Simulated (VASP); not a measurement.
# LaScSi (I4/mmm) in VASP: single point with r2SCAN

Aim: the single point of LaScSi with r2SCAN.

Everything below comes from runs of VASP 6.6.1. Logs are shortened: lines on timing, memory, paths and dates and some standing lists are left out, and cuts for length are marked.

## 1. The cell of the first run

The structure is tetragonal, space group I4/mmm (No. 139). The conventional cell has a = 4.348 Å, b = 4.348 Å, c = 15.902 Å, α = 90.00°, β = 90.00°, γ = 90.00°. Within 3.8 Å of Sc (site symmetry mmm) lie 4 Si at 2.89 Å and 4 Sc at 3.07 Å and 4 La at 3.53 Å. Si (site symmetry 4mm) has 4 Sc at 2.89 Å and 5 La at 3.20 to 3.26 Å and 1 Si at 3.82 Å within 3.9 Å. Within 4.4 Å of La (site symmetry 4mm) lie 5 Si at 3.20 to 3.26 Å and 4 Sc at 3.53 Å and 8 La at 3.89 to 4.35 Å.

## 2. Single point, r2SCAN

Contents of POSCAR:

```
LaScSi
1.0
    0.0000000000      4.3484840000      0.0000000000
    4.3484840000      0.0000000000      0.0000000000
    2.1742420000      2.1742420000     -7.9509290000
Sc Si La
2 2 2
Direct
    0.5000000000      0.0000000000      0.0000000000
    0.0000000000      0.5000000000      0.0000000000
    0.1200000000      0.1200000000      0.7600000000
    0.8800000000      0.8800000000      0.2400000000
    0.3249000000      0.3249000000      0.3502000000
    0.6751000000      0.6751000000      0.6498000000
```

Contents of INCAR.step1:

```
SYSTEM = LaScSi
PREC = Accurate
ENCUT = 520
ISMEAR = 1
SIGMA = 0.0285
LREAL = .FALSE.
LASPH = .TRUE.
NELM = 60
NBANDS = 35
GGA = PE
ALGO = Normal
EDIFF = 1E-4
LWAVE = .TRUE.
LCHARG = .FALSE.
```

Contents of INCAR.step2:

```
SYSTEM = LaScSi
PREC = Accurate
ENCUT = 520
EDIFF = 1E-6
ISMEAR = 1
SIGMA = 0.0285
LREAL = .FALSE.
LASPH = .TRUE.
NELM = 60
ALGO = Normal
ISIF = 2
LWAVE = .FALSE.
LCHARG = .FALSE.
METAGGA = R2SCAN
LMIXTAU = .TRUE.
NBANDS = 35
ISTART = 1
```

Contents of KPOINTS:

```
Automatic mesh
0
G
  6 6 6
  0 0 0
```

Potentials or basis: VASP PAW PBE potentials, release 64 (Sc_sv, Si, La).

On the command line:

```sh
$ cat potpaw_PBE.64/Sc_sv/POTCAR potpaw_PBE.64/Si/POTCAR potpaw_PBE.64/La/POTCAR > POTCAR
$ cp INCAR.step1 INCAR
$ mpirun -np 1 vasp_std > vasp.out
$ cp INCAR.step2 INCAR
$ mpirun -np 1 vasp_std > vasp.out
```

OUTCAR:

```text
SYSTEM = LaScSi
   PREC = Accurate
   ENCUT = 520
   EDIFF = 1E-6
   ISMEAR = 1
   LREAL = .FALSE.
   LASPH = .TRUE.
   NELM = 60
   ISIF = 2
   METAGGA = R2SCAN
   ISTART = 1

 ion  position               nearest neighbor table
   1  0.500  0.000  0.000-   3 2.89   4 2.89   4 2.89   3 2.89   2 3.07   2 3.07   2 3.07   2 3.07
                             5 3.53   5 3.53   6 3.53   6 3.53
   2  0.000  0.500  0.000-   3 2.89   4 2.89   4 2.89   3 2.89   1 3.07   1 3.07   1 3.07   1 3.07
                             5 3.53   6 3.53   5 3.53   6 3.53
   3  0.120  0.120  0.760-   2 2.89   1 2.89   1 2.89   2 2.89   6 3.20   6 3.20   6 3.20   6 3.20
                             5 3.26
   4  0.880  0.880  0.240-   1 2.89   2 2.89   1 2.89   2 2.89   5 3.20   5 3.20   5 3.20   5 3.20
                             6 3.26
   5  0.325  0.325  0.350-   4 3.20   4 3.20   4 3.20   4 3.20   3 3.26   1 3.53   2 3.53   1 3.53
                             2 3.53
   6  0.675  0.675  0.650-   3 3.20   3 3.20   3 3.20   3 3.20   4 3.26   1 3.53   2 3.53   2 3.53
                             1 3.53

  LATTYP: Found a body centered tetragonal cell.
 ALAT       =     4.3484840000
 C/A-ratio  =     3.6568739818

  Lattice vectors:

 A1 = (  -2.1742420000,   2.1742420000,   7.9509290000)
 A2 = (   2.1742420000,  -2.1742420000,   7.9509290000)
 A3 = (   2.1742420000,   2.1742420000,  -7.9509290000)

Analysis of symmetry for initial positions (statically):
=====================================================================
 Subroutine PRICEL returns:
 Original cell was already a primitive cell.

 Routine SETGRP: Setting up the symmetry group for a
 body centered tetragonal supercell.

 Subroutine GETGRP returns: Found 16 space group operations
 (whereof 16 operations were pure point group operations)
 out of a pool of 16 trial point group operations.

The static configuration has the point symmetry D_4h.

Analysis of symmetry for dynamics (positions and initial velocities):
=====================================================================
 Subroutine PRICEL returns:
 Original cell was already a primitive cell.

 Routine SETGRP: Setting up the symmetry group for a
 body centered tetragonal supercell.

 Subroutine GETGRP returns: Found 16 space group operations
 (whereof 16 operations were pure point group operations)
 out of a pool of 16 trial point group operations.

The dynamic configuration has the point symmetry D_4h.

 Subroutine INISYM returns: Found 16 space group operations
 (whereof 16 operations are pure point group operations),
 and found     1 'primitive' translations

----------------------------------------------------------------------------------------

                                     Primitive cell

  volume of cell :     150.3466

  direct lattice vectors                    reciprocal lattice vectors
     0.000000000  4.348484000  0.000000000     0.000000000  0.229965202  0.062885733
     4.348484000  0.000000000  0.000000000     0.229965202  0.000000000  0.062885733
     2.174242000  2.174242000 -7.950929000     0.000000000  0.000000000 -0.125771466

  length of vectors
     4.348484000  4.348484000  8.524783194     0.238408493  0.238408493  0.125771466

  position of ions in fractional coordinates (direct lattice)
     0.500000000  0.000000000  0.000000000
     0.000000000  0.500000000  0.000000000
     0.120000000  0.120000000  0.760000000
     0.880000000  0.880000000  0.240000000
     0.324900000  0.324900000  0.350200000
     0.675100000  0.675100000  0.649800000

  ion indices of the primitive-cell ions
   primitive index   ion index
                 1           1
                 2           2
                 3           3
                 4           4
                 5           5
                 6           6

----------------------------------------------------------------------------------------

 KPOINTS: Automatic mesh

Automatic generation of k-mesh.
 Grid dimensions read from file:
 generate k-points for:    6    6    6

 Generating k-lattice:

  Cartesian coordinates                     Fractional coordinates (reciprocal lattice)
     0.000000000  0.038327534  0.010480956     0.166666667  0.000000000  0.000000000
     0.038327534  0.000000000  0.010480956     0.000000000  0.166666667  0.000000000
     0.000000000  0.000000000 -0.020961911     0.000000000  0.000000000  0.166666667

  Length of vectors
     0.039734749  0.039734749  0.020961911

  Shift w.r.t. Gamma in fractional coordinates (k-lattice)
     0.000000000  0.000000000  0.000000000

 Subroutine IBZKPT returns following result:
 ===========================================

 Found     30 irreducible k-points:

 Following reciprocal coordinates:
            Coordinates               Weight
  0.000000  0.000000  0.000000      1.000000
  0.166667  0.000000  0.000000      8.000000
  0.333333  0.000000  0.000000      8.000000
  0.500000  0.000000  0.000000      4.000000
  0.166667  0.166667  0.000000      8.000000
  0.333333  0.166667  0.000000     16.000000
[... 16 lines left out ...]
 -0.333333 -0.333333  0.166667      4.000000
 -0.166667 -0.333333  0.166667     16.000000
 [... further k-points ...]
   k-points           NKPTS =     30   k-points in BZ     NKDIM =     30   number of bands    NBANDS=     35
   number of dos      NEDOS =    301   number of ions     NIONS =      6
   total plane-waves  NPLWV =  65536
   dimension x,y,z NGX =    32 NGY =   32 NGZ =   64
   dimension x,y,z NGXF=    64 NGYF=   64 NGZF=  128
   ions per type =               2   2   2
   NGX,Y,Z   is equivalent  to a cutoff of  12.23, 12.23, 12.48 a.u.
   NGXF,Y,Z  is equivalent  to a cutoff of  24.47, 24.47, 24.96 a.u.
 SYSTEM =  LaScSi
   PREC   = accura    normal or accurate (medium, high low for compatibility)
   ISTART =      1    job   : 0-new  1-cont  2-samecut
   ICHARG =      0    charge: 1-file 2-atom 10-const
   ISPIN  =      1    spin polarized calculation?
   LNONCOLLINEAR =      F non collinear calculations
   LSORBIT =      F    spin-orbit coupling
   LASPH  =      T    aspherical Exc in radial PAW
   ENCUT  =  520.0 eV  38.22 Ry    6.18 a.u.   8.09  8.09 15.85*2*pi/ulx,y,z
   NELM   =     60;   NELMIN=  2; NELMDL=  0     # of ELM steps
   EDIFF  = 0.1E-05   stopping-criterion for ELM
   LREAL  =      F    real-space projection
   EDIFFG = 0.1E-04   stopping-criterion for IOM
   NSW    =      0    number of steps for IOM
   IBRION =     -1    ionic relax: 0-MD 1-quasi-New 2-CG
   NFREE  =      0    steps in history (QN), initial steepest desc. (CG)
   ISIF   =      2    stress and relaxation
   ISYM   =      2    0-nonsym 1-usesym 2-fastsym
   POTIM  = 0.5000    time-step for ionic-motion
   TEBEG  =    0.0;   TEEND  =   0.0 temperature during run
   PSTRESS=    0.0 pullay stress
   NELECT =      52.0000    total number of electrons
   NUPDOWN=      -1.0000    fix difference up-down
   EMIN   =  10.00;   EMAX   =-10.00  energy-range for DOS
   EFERMI =   0.00;   METHOD = LEGACY
   ISMEAR =     1;   SIGMA  =   0.03  broadening in eV -4-tet -1-fermi 0-gaus
   EFERMI_NEDOS =   21; number of points for ismear=-14 and -15
   IALGO  =     38    algorithm
   IMIX   =      4    mixing-type and parameters
     AMIX     =   0.40;   BMIX     =  1.00
     AMIX_MAG =   1.60;   BMIX_MAG =  1.00
  volume/ion in A,a.u.               =      25.06       169.10
  Fermi-wavevector in a.u.,A,eV,Ry     =   1.149154  2.171585 17.967227  1.320554
  Thomas-Fermi vector in A             =   2.285825
   LORBIT       =      0    0 simple, 1 ext, 2 COOP (PROOUT), +10 PAW based schemes
   METAGGA = R2SCAN    functional components
   LHFCALC =     F    Hartree Fock is set to
   AEXX    =    0.0000 exact exchange contribution
   IVDW    =     0    specifies the selected vdW correction
   LEPSILON=     F    determine dielectric tensor
   LRPA    =     F    only Hartree local field effects (RPA)
 non-spin polarized calculation
 Methfessel and Paxton  Order N= 1 SIGMA  =   0.03
  energy-cutoff  :      520.00
  volume of cell :      150.35
 maximum number of plane-waves:      4080
   NGX = 17   NGY = 17   NGZ = 31

 number of electron      51.9999996 magnetization

 Free energy of the ion-electron system (eV)
  ---------------------------------------------------
  ext. energy  EPLUGINS =         0.00000000
  ---------------------------------------------------
  free energy    TOTEN  =      -103.85306165 eV

  energy without entropy =     -103.85339638  energy(sigma->0) =     -103.85317323

 E-fermi :   6.9420     XC(G=0): -10.6177

 val. band max:        6.9381107871   @ k =   0.3333   0.0000   0.1667
 cond. band min:       6.9681974807   @ k =  -0.3333  -0.3333   0.1667
 fundamental gap:      0.0300866937
 Fermi energy:         6.9419682874

 k-point     1 :       0.0000    0.0000    0.0000
  band No.  band energies     occupation
      1     -44.8723      2.00000
      2     -44.7903      2.00000
      3     -26.8348      2.00000
      4     -26.7453      2.00000
      5     -22.6739      2.00000
      6     -22.6739      2.00000
[... 27 lines left out ...]
     34       9.1976      0.00000
     35       9.1987      0.00000

 k-point     2 :       0.1667    0.0000    0.0000
  band No.  band energies     occupation
      1     -44.8667      2.00000
      2     -44.7957      2.00000
      3     -26.8257      2.00000
      4     -26.7479      2.00000
      5     -22.6558      2.00000
      6     -22.6527      2.00000
[... 27 lines left out ...]
     34       9.0904      0.00000
     35       9.2642      0.00000

 k-point     3 :       0.3333    0.0000    0.0000
  band No.  band energies     occupation
      1     -44.8516      2.00000
      2     -44.8105      2.00000
      3     -26.8030      2.00000
      4     -26.7576      2.00000
      5     -22.6040      2.00000
      6     -22.5945      2.00000
[... 27 lines left out ...]
     34       8.9151      0.00000
     35       8.9525      0.00000
[... 723 lines left out ...]
 k-point    23 :      -0.3333   -0.3333    0.1667
  band No.  band energies     occupation
      1     -44.8410      2.00000
      2     -44.8204      2.00000
      3     -26.7820      2.00000
      4     -26.7596      2.00000
      5     -22.7176      2.00000
      6     -22.6362      2.00000
[... 27 lines left out ...]
     34       9.1968      0.00000
     35       9.3592      0.00000

 k-point    24 :      -0.1667   -0.3333    0.1667
  band No.  band energies     occupation
      1     -44.8487      2.00000
      2     -44.8132      2.00000
      3     -26.7970      2.00000
      4     -26.7573      2.00000
      5     -22.6787      2.00000
      6     -22.5397      2.00000
[... 27 lines left out ...]
     34       9.0642      0.00000
     35       9.1511      0.00000

 [... further k-points ...]

------------------------ aborting loop because EDIFF is reached ----------------------------------------

  FORCE on cell =-STRESS in cart. coord.  units (eV):
  Direction    XX          YY          ZZ          XY          YZ          ZX
  --------------------------------------------------------------------------------------
  -------------------------------------------------------------------------------------
  Total        1.0287942      1.0287942      1.9132122      0.0000000      0.0000000      0.0000000
  in kB       10.9634050     10.9634050     20.3882565      0.0000000      0.0000000      0.0000000
  external PRESSURE =      14.1050221 kB  Pullay stress =       0.0000000 kB

 VOLUME and BASIS-vectors are now :
 -----------------------------------------------------------------------------
  energy-cutoff  :      520.00
  volume of cell :      150.35
      direct lattice vectors                 reciprocal lattice vectors
     0.000000000  4.348484000  0.000000000     0.000000000  0.229965202  0.062885733
     4.348484000  0.000000000  0.000000000     0.229965202  0.000000000  0.062885733
     2.174242000  2.174242000 -7.950929000     0.000000000  0.000000000 -0.125771466

 POSITION                                       TOTAL-FORCE (eV/Angst)
 -----------------------------------------------------------------------------------
      0.00000      2.17424      0.00000         0.000000     -0.000000      0.000000
      2.17424      0.00000      0.00000         0.000000      0.000000      0.000000
      2.17424      2.17424     -6.04271        -0.000000     -0.000000     -0.160147
      4.34848      4.34848     -1.90822         0.000000      0.000000      0.160147
      2.17424      2.17424     -2.78442         0.000000      0.000000     -0.177997
      4.34848      4.34848     -5.16651        -0.000000     -0.000000      0.177997
 -----------------------------------------------------------------------------------
    total drift:                               -0.000000      0.000000      0.000000

  FREE ENERGIE OF THE ION-ELECTRON SYSTEM (eV)
  ---------------------------------------------------
  free  energy   TOTEN  =      -103.8530616535 eV

  energy  without entropy=     -103.8533963778  energy(sigma->0) =     -103.85317323
```

Run time: 17 min. Hardware: 1 thread of Intel Xeon 8259CL, shared host; peak memory 0.39 GiB.

Results:

```
Free energy            : -103.8531 eV
Pressure               : 1.4 GPa
Largest force          : 0.178 eV/Å
Band gap on the k mesh : zero (bands 26 and 27 overlap by 0.41 eV)
```

Forces in eV/Å, atoms in the order of the input:
```
Sc   0.000  0.000  0.000
Sc   0.000  0.000  0.000
Si   0.000  0.000 -0.160
Si   0.000  0.000  0.160
La   0.000  0.000 -0.178
La   0.000  0.000  0.178
```

Caveat: the PAW data sets were made with another functional, which shifts forces and pressure a little; spin-orbit coupling is left out, which moves the levels of the heavy elements.
